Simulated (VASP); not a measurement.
An input for the unnamed code (written as the equivalent of a VASP run, and not itself run):

Unnamed-code input:
```yaml
crystal:
  lattice:
    - [4.0467180, 0.0000000, 0.0000000]
    - [0.0000000, 4.0467180, 0.0000000]
    - [0.0000000, 0.0000000, 7.1558300]
  atoms:
    - { symbol: Si, position: [0.0000000, 0.0000000, 0.5000000] }
    - { symbol: Sn, position: [0.5000000, 0.5000000, 0.0000000] }
    - { symbol: Pt, position: [0.0000000, 0.5000000, 0.2955500] }
    - { symbol: Pt, position: [0.0000000, 0.5000000, 0.7044500] }
    - { symbol: Pt, position: [0.5000000, 0.0000000, 0.2955500] }
    - { symbol: Pt, position: [0.5000000, 0.0000000, 0.7044500] }
    - { symbol: Pt, position: [0.0000000, 0.0000000, 0.0000000] }
kpoints:
  mp_grid: { grid: [5, 5, 3] }
hamiltonian:
  xc: lda
  pseudopotentials: { kind: paw }
magnetization: { noncollinear: true, spin_orbit: true }
scf:
  occupations: { method: fermi_dirac, width: 0.05 }
  max_iter: 100
output: { forces: true, stress: true, eigenvalues: true }
```

### Question
Write the VASP files for the same calculation (LDA+SOC).

### Answer
This is not unique; one that fits is 
### KPOINTS
```
Automatic mesh
0
Gamma
5 5 3
0 0 0
```

POSCAR:
```
SiSnPt5
7.155830
  0.5655134345   0.0000000000   0.0000000000
  0.0000000000   0.5655134345   0.0000000000
  0.0000000000   0.0000000000   1.0000000000
Si Sn Pt
1 1 5
Cart
  0.0000000000   0.0000000000   0.5000000000
  0.2827567173   0.2827567173   0.0000000000
  0.0000000000   0.2827567173   0.2955500000
  0.0000000000   0.2827567173   0.7044500000
  0.2827567173   0.0000000000   0.2955500000
  0.2827567173   0.0000000000   0.7044500000
  0.0000000000   0.0000000000   0.0000000000
```

**INCAR**
```
# general
SYSTEM        = SiSnPt5
PREC          = Accurate
ENCUT         = 300
LREAL         = .False.
LASPH         = .True.

# electronic loop
EDIFF         = 1E-6
NELM          = 100
ALGO          = Normal
LMAXMIX       = 6

# smearing
ISMEAR        = -1
SIGMA         = 0.05

# functional
GGA_COMPAT    = .False.

# spin
MAGMOM        = 21*0.0
LSORBIT       = .True.
LNONCOLLINEAR = .True.

# ions
ISIF          = 2

# output
LWAVE         = .False.
LCHARG        = .False.
LORBIT        = 11
```

POTCAR, in this order: Si Sn_d Pt (LDA.64 set). Program: vasp_ncl.

Limits of the translation: each code has its own PAW files, so the cut-off isn't converted (ENCUT is set for VASP's; basis.ecutwfc is left out, and the unnamed code then takes the one that its files recommend); the unnamed code stops its SCF on the density residual and VASP on the energy change (EDIFF); the unnamed code's lda is the Perdew-Wang form, while the LDA potentials of VASP carry Perdew-Zunger's.

The structure comes from a computed database's SiSnPt5 entry (P4/mmm); how it stands against other phases isn't given here. The cell was not relaxed at this level. The k-mesh is coarse (spacing up to 0.31 per Å, 2π included), so the numbers may not be converged in it. The run is one of a series of settings (GGA_COMPAT = .FALSE., LNONCOLLINEAR = .TRUE., LSORBIT = .TRUE., MAGMOM = 0.0 0.0 0.0 0.0 0.0 0.0 0.0 0.0 0.0 0.0 0.0 0.0 0.0 0.0 0.0 0.0 0.0 0.0 0.0 0.0 0.0, program vasp_ncl against the base run), some of them coarse on purpose.
